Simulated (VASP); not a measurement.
All values below come from TPSS meta-GGA, VASP's PBE PAW potentials (set 64) (plane waves; VASP).

VASP input:

**KPOINTS**
```
kpoints
0
Gamma
13 13 10
0 0 0
```

INCAR:
```
SYSTEM = CuAu
PREC = Accurate
ENCUT = 520
EDIFF = 1E-7
NELM = 100
ALGO = Normal
LREAL = .FALSE.
LASPH = .TRUE.
ISMEAR = 1
SIGMA = 0.1
METAGGA = TPSS
LMIXTAU = .TRUE.
LMAXMIX = 6
LWAVE = .FALSE.
LCHARG = .FALSE.
ISIF = 4
IBRION = 2
NSW = 30
EDIFFG = -0.01
```

### POSCAR
```
CuAu
1
    2.8284056346     0.0000000000     0.0000000000
    0.0000000000     2.8284056346     0.0000000000
    0.0000000000     0.0000000000     3.5224175477
Cu Au
1 1
Direct
  0.0000000000   0.0000000000   0.0000000000
  0.5000000000   0.5000000000   0.5000000000
```

POTCAR, in this order: Cu Au (PBE.64 set). Program: vasp_std.

Output of the run:

**OUTCAR**
```
 ion  position               nearest neighbor table
   1  0.000  0.000  0.000-   2 2.66   2 2.66   2 2.66   2 2.66   2 2.66   2 2.66   2 2.66   2 2.66
  LATTYP: Found a simple tetragonal cell.
 ALAT       =     2.8284056346
 C/A-ratio  =     1.2453721293
 Subroutine PRICEL returns:
 Original cell was already a primitive cell.
 Subroutine GETGRP returns: Found 16 space group operations
The static configuration has the point symmetry D_4h.
The dynamic configuration has the point symmetry D_4h.
 Subroutine INISYM returns: Found 16 space group operations
 Subroutine IBZKPT returns following result:
 Found    168 irreducible k-points:

 Following reciprocal coordinates:
            Coordinates               Weight
  0.000000  0.000000  0.000000      1.000000
  0.076923  0.000000  0.000000      4.000000
  0.153846  0.000000  0.000000      4.000000
  0.230769  0.000000  0.000000      4.000000
  0.307692  0.000000  0.000000      4.000000
  0.384615  0.000000  0.000000      4.000000
  0.461538  0.000000  0.000000      4.000000
  0.076923  0.076923  0.000000      4.000000
  0.153846  0.076923  0.000000      8.000000
  0.230769  0.076923  0.000000      8.000000
  0.307692  0.076923  0.000000      8.000000
  0.384615  0.076923  0.000000      8.000000
  0.461538  0.076923  0.000000      8.000000
  0.153846  0.153846  0.000000      4.000000
  0.230769  0.153846  0.000000      8.000000
  0.307692  0.153846  0.000000      8.000000
  0.384615  0.153846  0.000000      8.000000
  0.461538  0.153846  0.000000      8.000000
  0.230769  0.230769  0.000000      4.000000
  0.307692  0.230769  0.000000      8.000000
  0.384615  0.230769  0.000000      8.000000
  0.461538  0.230769  0.000000      8.000000
  0.307692  0.307692  0.000000      4.000000
  0.384615  0.307692  0.000000      8.000000
  0.461538  0.307692  0.000000      8.000000
  0.384615  0.384615  0.000000      4.000000
  0.461538  0.384615  0.000000      8.000000
  0.461538  0.461538  0.000000      4.000000
  0.000000  0.000000  0.100000      2.000000
  0.076923  0.000000  0.100000      8.000000
  0.153846  0.000000  0.100000      8.000000
  0.230769  0.000000  0.100000      8.000000
  0.307692  0.000000  0.100000      8.000000
  0.384615  0.000000  0.100000      8.000000
  0.461538  0.000000  0.100000      8.000000
  0.076923  0.076923  0.100000      8.000000
  0.153846  0.076923  0.100000     16.000000
  0.230769  0.076923  0.100000     16.000000
  0.307692  0.076923  0.100000     16.000000
  0.384615  0.076923  0.100000     16.000000
   k-points           NKPTS =    168   k-points in BZ     NKDIM =    168   number of bands    NBANDS=     15
   number of dos      NEDOS =    301   number of ions     NIONS =      2
   total plane-waves  NPLWV =  16128
   dimension x,y,z NGX =    24 NGY =   24 NGZ =   28
   dimension x,y,z NGXF=    48 NGYF=   48 NGZF=   56
   ions per type =               1   1
   PREC   = accura    normal or accurate (medium, high low for compatibility)
   ISTART =      0    job   : 0-new  1-cont  2-samecut
   ICHARG =      2    charge: 1-file 2-atom 10-const
   ISPIN  =      1    spin polarized calculation?
   LNONCOLLINEAR =      F non collinear calculations
   LSORBIT =      F    spin-orbit coupling
   INIWAV =      1    electr: 0-lowe 1-rand  2-diag
   ENCUT  =  520.0 eV  38.22 Ry    6.18 a.u.   5.26  5.26  6.55*2*pi/ulx,y,z
   NELM   =    100;   NELMIN=  2; NELMDL= -5     # of ELM steps
   EDIFF  = 0.1E-06   stopping-criterion for ELM
   LREAL  =      F    real-space projection
   NLSPLINE    = F    spline interpolate recip. space projectors
   LMAXMIX     =    6 max onsite mixed and CHGCAR
...
```

**OSZICAR**
```
       N       E                     dE             d eps       ncg     rms          rms(c)
DAV:   1     0.157831569105E+03    0.15783E+03   -0.13517E+04  5159   0.256E+03
DAV:   2     0.231789949507E+01   -0.15551E+03   -0.14929E+03  5208   0.425E+02
DAV:   3    -0.857888536909E+01   -0.10897E+02   -0.10675E+02  6441   0.147E+02
DAV:   4    -0.873611768118E+01   -0.15723E+00   -0.15706E+00  6344   0.176E+01
DAV:   5    -0.874083712027E+01   -0.47194E-02   -0.47193E-02  7644   0.288E+00    0.126E+01
DAV:   6    -0.147807729035E+02   -0.60399E+01   -0.15497E+01  5040   0.569E+01    0.601E+00
DAV:   7    -0.154081325992E+02   -0.62736E+00   -0.42366E+00  7876   0.618E+01    0.420E+00
DAV:   8    -0.152743721482E+02    0.13376E+00   -0.80152E-01  6451   0.459E+01    0.231E+00
DAV:   9    -0.152714083316E+02    0.29638E-02   -0.59966E-02  6382   0.295E+00    0.209E+00
DAV:  10    -0.152580618767E+02    0.13346E-01   -0.15212E-01  7644   0.956E+00    0.483E-01
DAV:  11    -0.152503727065E+02    0.76892E-02   -0.15610E-02  7128   0.181E+00    0.209E-01
DAV:  12    -0.152501501205E+02    0.22259E-03   -0.22403E-03  6191   0.149E+00    0.940E-02
DAV:  13    -0.152498385230E+02    0.31160E-03   -0.44144E-04  7390   0.310E-01    0.741E-02
DAV:  14    -0.152500695907E+02   -0.23107E-03   -0.21699E-04  6948   0.267E-01    0.373E-02
DAV:  15    -0.152500632102E+02    0.63806E-05   -0.78377E-05  6134   0.308E-01    0.723E-03
DAV:  16    -0.152500644916E+02   -0.12814E-05   -0.32713E-06  5601   0.250E-02    0.823E-03
DAV:  17    -0.152500646081E+02   -0.11646E-06   -0.40865E-06  6305   0.633E-02    0.119E-03
DAV:  18    -0.152500651564E+02   -0.54832E-06   -0.36531E-07  5272   0.164E-02    0.658E-04
DAV:  19    -0.152500651147E+02    0.41760E-07   -0.29459E-08  2968   0.639E-03
   1 F= -.15250065E+02 E0= -.15249974E+02  d E =-.152501E+02
       N       E                     dE             d eps       ncg     rms          rms(c)
DAV:   1    -0.152501218196E+02   -0.56663E-04   -0.23889E-03  5523   0.485E-01    0.430E-02
DAV:   2    -0.152500923031E+02    0.29517E-04   -0.30829E-05  7451   0.128E-01    0.253E-02
DAV:   3    -0.152500846718E+02    0.76313E-05   -0.38106E-05  6880   0.210E-01    0.183E-02
DAV:   4    -0.152500814717E+02    0.32002E-05   -0.18769E-05  6143   0.155E-01    0.347E-03
DAV:   5    -0.152500815710E+02   -0.99332E-07   -0.11167E-06  5737   0.135E-02    0.207E-03
DAV:   6    -0.152500816206E+02   -0.49580E-07   -0.28197E-07  5111   0.806E-03
   2 F= -.15250082E+02 E0= -.15250004E+02  d E =-.165059E-04
       N       E                     dE             d eps       ncg     rms          rms(c)
DAV:   1    -0.152504943515E+02   -0.41278E-03   -0.21487E-02  5523   0.145E+00    0.129E-01
DAV:   2    -0.152502293080E+02    0.26504E-03   -0.28486E-04  7406   0.401E-01    0.761E-02
DAV:   3    -0.152501724257E+02    0.56882E-04   -0.36103E-04  6737   0.653E-01    0.564E-02
DAV:   4    -0.152501336028E+02    0.38823E-04   -0.17674E-04  6137   0.477E-01    0.103E-02
DAV:   5    -0.152501344612E+02   -0.85848E-06   -0.10163E-05  5382   0.380E-02    0.615E-03
DAV:   6    -0.152501346793E+02   -0.21811E-06   -0.26201E-06  5448   0.251E-02    0.193E-03
DAV:   7    -0.152501352585E+02   -0.57921E-06   -0.13568E-06  5399   0.162E-02    0.588E-04
DAV:   8    -0.152501352753E+02   -0.16749E-07   -0.68599E-08  3248   0.563E-03
   3 F= -.15250135E+02 E0= -.15250098E+02  d E =-.701606E-04
       N       E                     dE             d eps       ncg     rms          rms(c)
DAV:   1    -0.152517006405E+02   -0.15654E-02   -0.86241E-02  5488   0.291E+00    0.258E-01
DAV:   2    -0.152506329667E+02    0.10677E-02   -0.11425E-03  7427   0.804E-01    0.152E-01
DAV:   3    -0.152504108337E+02    0.22213E-03   -0.14289E-03  6773   0.129E+00    0.111E-01
DAV:   4    -0.152502525894E+02    0.15824E-03   -0.69329E-04  6094   0.951E-01    0.202E-02
DAV:   5    -0.152502560677E+02   -0.34783E-05   -0.41261E-05  5408   0.754E-02    0.122E-02
DAV:   6    -0.152502569876E+02   -0.91991E-06   -0.10594E-05  5434   0.503E-02    0.387E-03
DAV:   7    -0.152502592825E+02   -0.22949E-05   -0.54103E-06  5370   0.324E-02    0.118E-03
DAV:   8    -0.152502592732E+02    0.92646E-08   -0.34312E-07  5404   0.116E-02
   4 F= -.15250259E+02 E0= -.15250285E+02  d E =-.194159E-03
       N       E                     dE             d eps       ncg     rms          rms(c)
DAV:   1    -0.152563579512E+02   -0.60987E-02   -0.34632E-01  5474   0.584E+00    0.516E-01
DAV:   2    -0.152520727037E+02    0.42852E-02   -0.45991E-03  7421   0.163E+00    0.303E-01
DAV:   3    -0.152511718988E+02    0.90080E-03   -0.56929E-03  6849   0.257E+00    0.219E-01
DAV:   4    -0.152505377915E+02    0.63411E-03   -0.27213E-03  6032   0.190E+00    0.399E-02
DAV:   5    -0.152505520559E+02   -0.14264E-04   -0.16599E-04  5342   0.148E-01    0.242E-02
DAV:   6    -0.152505555372E+02   -0.34814E-05   -0.41919E-05  5399   0.100E-01    0.769E-03
DAV:   7    -0.152505648260E+02   -0.92888E-05   -0.21181E-05  5321   0.644E-02    0.237E-03
DAV:   8    -0.152505646624E+02    0.16358E-06   -0.14133E-06  6700   0.237E-02    0.130E-03
DAV:   9    -0.152505648131E+02   -0.15061E-06   -0.59190E-08  3668   0.345E-03    0.282E-04
DAV:  10    -0.152505647936E+02    0.19423E-07   -0.39481E-08  2632   0.322E-03
   5 F= -.15250565E+02 E0= -.15250644E+02  d E =-.499679E-03
       N       E                     dE             d eps       ncg     rms          rms(c)
DAV:   1    -0.152745657532E+02   -0.24001E-01   -0.13973E+00  5467   0.118E+01    0.104E+00
DAV:   2    -0.152571443048E+02    0.17421E-01   -0.18226E-02  7400   0.325E+00    0.612E-01
DAV:   3    -0.152533796756E+02    0.37646E-02   -0.23708E-02  6906   0.524E+00    0.449E-01
DAV:   4    -0.152507229989E+02    0.26567E-02   -0.11053E-02  6000   0.391E+00    0.815E-02
DAV:   5    -0.152507891158E+02   -0.66117E-04   -0.71624E-04  5313   0.308E-01    0.500E-02
DAV:   6    -0.152508042607E+02   -0.15145E-04   -0.18062E-04  5453   0.216E-01    0.161E-02
DAV:   7    -0.152508424663E+02   -0.38206E-04   -0.88523E-05  5285   0.131E-01    0.472E-03
DAV:   8    -0.152508412982E+02    0.11681E-05   -0.60421E-06  6722   0.492E-02    0.266E-03
DAV:   9    -0.152508418249E+02   -0.52664E-06   -0.24949E-07  5545   0.722E-03    0.602E-04
DAV:  10    -0.152508417193E+02    0.10553E-06   -0.13455E-07  3794   0.562E-03    0.289E-04
DAV:  11    -0.152508417325E+02   -0.13197E-07   -0.24394E-08  2646   0.252E-03
   6 F= -.15250842E+02 E0= -.15250836E+02  d E =-.776618E-03
```

### OUTCAR
```
------------------------ aborting loop because EDIFF is reached ----------------------------------------
  FORCE on cell =-STRESS in cart. coord.  units (eV):
  Direction    XX          YY          ZZ          XY          YZ          ZX
  --------------------------------------------------------------------------------------
  Total        0.9384663      0.9384663      0.9603374      0.0000000      0.0000000     -0.0000000
  in kB       53.3586758     53.3586758     54.6022084      0.0000000      0.0000000     -0.0000000
  external PRESSURE =      53.7731867 kB  Pullay stress =       0.0000000 kB
  volume of cell :       28.18
      direct lattice vectors                 reciprocal lattice vectors
     2.862184724  0.000000000  0.000000000     0.349383459  0.000000000  0.000000000
     0.000000000  2.862184724  0.000000000    -0.000000000  0.349383459  0.000000000
    -0.000000000 -0.000000000  3.439766041    -0.000000000  0.000000000  0.290717446
 POSITION                                       TOTAL-FORCE (eV/Angst)
 -----------------------------------------------------------------------------------
      0.00000      0.00000      0.00000        -0.000000     -0.000000      0.000000
      1.43109      1.43109      1.71988         0.000000      0.000000      0.000000
 -----------------------------------------------------------------------------------
    total drift:                                0.000000      0.000000     -0.000000
  FREE ENERGIE OF THE ION-ELECTRON SYSTEM (eV)
  ---------------------------------------------------
  free  energy   TOTEN  =       -15.2508417325 eV

  energy  without entropy=      -15.2508236489  energy(sigma->0) =      -15.25083570

 reached required accuracy - stopping structural energy minimisation
```
(Selected blocks of OUTCAR.)

### CONTCAR
```
CuAu
   1.00000000000000
     2.8621847236749303    0.0000000000000000    0.0000000000000002
     0.0000000000000000    2.8621847236749303    0.0000000000000000
    -0.0000000000000002   -0.0000000000000009    3.4397660410826214
  Cu              Au
     1     1
Direct
     0.0000000000000000    0.0000000000000000    0.0000000000000000
     0.5000000000000000    0.5000000000000000    0.5000000000000000
```

The compound is CuAu in the L1_0 structure. This cell is one point of a volume scan, at 0.97 of the reference volume. Symmetry was kept, so distortions that lower it aren't found.
